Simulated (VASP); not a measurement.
## Si (a cell with a defect): single point with PBE

The system is Si (a cell with a defect).

```
CELL_PARAMETERS angstrom
0.00000 5.43000 5.43000
5.43000 0.00000 5.43000
5.43000 5.43000 0.00000
ATOMIC_POSITIONS crystal
Si 0.01546 0.99296 0.99832
Si 0.12271 0.11793 0.13725
Si 0.00199 0.98717 0.50919
Si 0.15960 0.10784 0.62447
Si 0.99033 0.48939 0.03059
Si 0.12268 0.62181 0.13728
Si 0.00195 0.50141 0.50923
Si 0.11451 0.61400 0.65729
Si 0.49382 0.99287 0.99835
Si 0.64773 0.14700 0.05801
Si 0.52061 0.02019 0.43879
Si 0.60851 0.10782 0.62453
Si 0.49378 0.51467 0.99842
Si 0.61891 0.62178 0.13725
Si 0.48789 0.50130 0.50930
Si 0.60846 0.65891 0.62458
Si 0.78951 0.28914 0.63202
```

| Quantity | Value |
| --- | --- |
| Program | VASP 6.6.1 |
| Task | single point |
| Functional | PBE |
| Potentials or basis | VASP PAW PBE potentials, release 64 (Si) |
| Cutoff | 520 eV |
| k mesh | 2 × 2 × 2 |
| Occupations | fermi-dirac, width 0.05 eV |
| Spin | no spin polarisation |

```json
{
  "Pressure": "4.5 GPa",
  "Largest force": "0.061 eV/Å",
  "Band gap on the k mesh": "zero (band 34 reaches 6.77 eV, above the bottom of band 35 at 6.74 eV)"
}
```

Forces on the atoms (eV/Å):
```
Si  -0.006  0.005  0.007
Si   0.009  0.001 -0.005
Si   0.025 -0.004  0.008
Si   0.004  0.001 -0.004
Si  -0.006 -0.005  0.005
Si   0.006  0.001 -0.009
Si  -0.008 -0.003 -0.021
Si  -0.006  0.007  0.004
Si  -0.004 -0.007 -0.004
Si  -0.030 -0.026  0.028
Si  -0.024 -0.007  0.022
Si  -0.011 -0.009 -0.016
Si   0.002 -0.008  0.007
Si   0.010  0.014 -0.009
Si  -0.004  0.001  0.004
Si   0.019 -0.009  0.012
Si   0.025  0.048 -0.028
```

Stress tensor (GPa, compression positive):
```
 4.54 -0.51  0.51
-0.51  4.54  0.51
 0.51  0.51  4.54
```

Levels at points of the mesh, in eV from the Fermi level:
| k point | band 31 | band 32 | band 33 | band 34 | band 35 | band 36 | band 37 | band 38 |
| --- | --- | --- | --- | --- | --- | --- | --- | --- |
| (0.00, 0.00, 0.00) | -1.16 | -0.70 | -0.70 | -0.50 | -0.04 | -0.04 | 0.25 | 0.25 |
| (0.50, 0.00, 0.00) | -1.39 | -1.36 | -0.91 | -0.16 | 0.18 | 0.70 | 0.93 | 1.06 |
| (0.00, 0.50, 0.00) | -1.39 | -1.36 | -0.91 | -0.15 | 0.18 | 0.70 | 0.93 | 1.06 |
| (0.00, 0.00, 0.50) | -1.40 | -1.30 | -1.30 | -0.20 | 0.40 | 0.41 | 1.19 | 1.19 |
| (0.50, 0.50, 0.50) | -1.39 | -1.36 | -0.91 | -0.16 | 0.18 | 0.70 | 0.93 | 1.06 |
| (0.50, 0.50, 0.00) | -1.90 | -1.73 | -0.74 | -0.01 | 0.43 | 1.32 | 1.47 | 1.56 |
| (0.00, 0.50, 0.50) | -1.90 | -1.73 | -0.74 | -0.01 | 0.43 | 1.32 | 1.47 | 1.56 |
| (0.50, 0.00, 0.50) | -1.90 | -1.73 | -0.74 | -0.01 | 0.43 | 1.33 | 1.47 | 1.56 |

Run time: 8.3 min on 1 thread of Intel(R) Xeon(R) Platinum 8488C (Sapphire Rapids), on a shared host, peak memory 0.46 GiB.

Caveat: the k points lie up to 0.50 Å⁻¹ apart.
